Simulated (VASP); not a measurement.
Method: vdW-DF-cx, VASP's PBE PAW potentials (set 64) (plane waves; VASP).

A VASP calculation is set up with these files.

### INCAR
```
# general
SYSTEM   = Cr
PREC     = Accurate
ENCUT    = 520
LREAL    = .FALSE.
LASPH    = .TRUE.
ICHARG   = 11

# electronic loop
EDIFF    = 1E-7
NELM     = 100
ALGO     = Normal
LMAXMIX  = 4

# smearing
ISMEAR   = 0
SIGMA    = 0.05

# functional
GGA      = CX
LUSE_VDW = .TRUE.
AGGAC    = 0.0

# output
LWAVE    = .FALSE.
LCHARG   = .FALSE.
LORBIT   = 11
```

POSCAR:
```
Cr
1
    2.8147929530    -0.0000000000    -0.0000000000
   -0.0000000000     2.8147929530     0.0000000000
   -0.0000000000     0.0000000000     2.8147929530
Cr
2
Direct
  0.0000000000   0.0000000000   0.0000000000
  0.5000000000   0.5000000000   0.5000000000
```

**KPOINTS**
```
k-points along high-symmetry lines
15
Line-mode
Reciprocal
  0.000000   0.000000   0.000000 ! GAMMA
  0.000000   0.500000   0.000000 ! X

  0.000000   0.500000   0.000000 ! X
  0.500000   0.500000   0.000000 ! M

  0.500000   0.500000   0.000000 ! M
  0.000000   0.000000   0.000000 ! GAMMA

  0.000000   0.000000   0.000000 ! GAMMA
  0.500000   0.500000   0.500000 ! R

  0.500000   0.500000   0.500000 ! R
  0.000000   0.500000   0.000000 ! X

  0.500000   0.500000   0.500000 ! R
  0.500000   0.500000   0.000000 ! M
```

POTCAR, in this order: Cr_pv (PBE.64 set). Program: vasp_std. Read from the step before: CHGCAR.

The resulting files:

OSZICAR:
```
       N       E                     dE             d eps       ncg     rms          rms(c)
DAV:   1     0.234450712327E+03    0.23445E+03   -0.14768E+04  2880   0.189E+03
DAV:   2    -0.671433107771E+01   -0.24117E+03   -0.23869E+03  3192   0.498E+02
DAV:   3    -0.139722374703E+02   -0.72579E+01   -0.71583E+01  3616   0.992E+01
DAV:   4    -0.141019638725E+02   -0.12973E+00   -0.12971E+00  3808   0.120E+01
DAV:   5    -0.141049918637E+02   -0.30280E-02   -0.30279E-02  3920   0.130E+00
DAV:   6    -0.141050441243E+02   -0.52261E-04   -0.52259E-04  3792   0.155E-01
DAV:   7    -0.141050453532E+02   -0.12289E-05   -0.12293E-05  3272   0.161E-02
DAV:   8    -0.141050453725E+02   -0.19266E-07   -0.18898E-07  2192   0.192E-03
   1 F= -.14105045E+02 E0= -.14104109E+02  d E =-.187287E-02
```

OUTCAR:
```
 val. band max:       11.3553481525   @ k =   0.2143   0.2143   0.0000

 cond. band min:      11.3896888775   @ k =   0.1429   0.5000   0.0000



 k-point     1 :       0.0000    0.0000    0.0000
  band No.  band energies     occupation
      1     -31.9206      2.00000
      2     -31.9206      2.00000
      3     -31.9206      2.00000
      4     -31.2152      2.00000
      5     -31.2152      2.00000
      6     -31.2152      2.00000
      7       3.3640      2.00000
      8       6.7966      2.00000
      9       6.7966      2.00000
     10      10.3627      2.00000
     11      10.3627      2.00000
     12      10.3627      2.00000
     13      12.5162      0.00000
     14      12.5162      0.00000
     15      13.8959      0.00000
     16      13.8959      0.00000

 k-point     2 :       0.0000    0.0357    0.0000
  band No.  band energies     occupation
      1     -31.9208      2.00000
      2     -31.9182      2.00000
      3     -31.9182      2.00000
      4     -31.2200      2.00000
      5     -31.2172      2.00000
      6     -31.2172      2.00000
      7       3.3932      2.00000
      8       6.8117      2.00000
      9       6.8142      2.00000
     10      10.3612      2.00000
     11      10.3612      2.00000
     12      10.3726      2.00000
     13      12.4951      0.00000
     14      12.5243      0.00000
     15      13.8559      0.00000
     16      13.8560      0.00000

 k-point     3 :       0.0000    0.0714    0.0000
  band No.  band energies     occupation
      1     -31.9214      2.00000
      2     -31.9112      2.00000
      3     -31.9112      2.00000
      4     -31.2342      2.00000
      5     -31.2234      2.00000
      6     -31.2234      2.00000
      7       3.4805      2.00000
      8       6.8569      2.00000
      9       6.8663      2.00000
     10      10.3571      2.00000
     11      10.3571      2.00000
     12      10.4024      2.00000
     13      12.4320      0.00000
     14      12.5482      0.00000
...
```

The density is held fixed in this step, so its total energy and stress have no physical meaning.

The crystal is bcc Cr, in the two-atom cubic cell that could hold antiferromagnetic order. It was relaxed first, which changed the volume by -7 %. The run is not spin-polarised, so no magnetic state was tried. The result is a metal: the "val. band max" and "cond. band min" lines give only the sampled levels next to the Fermi level, not the edges of a gap.
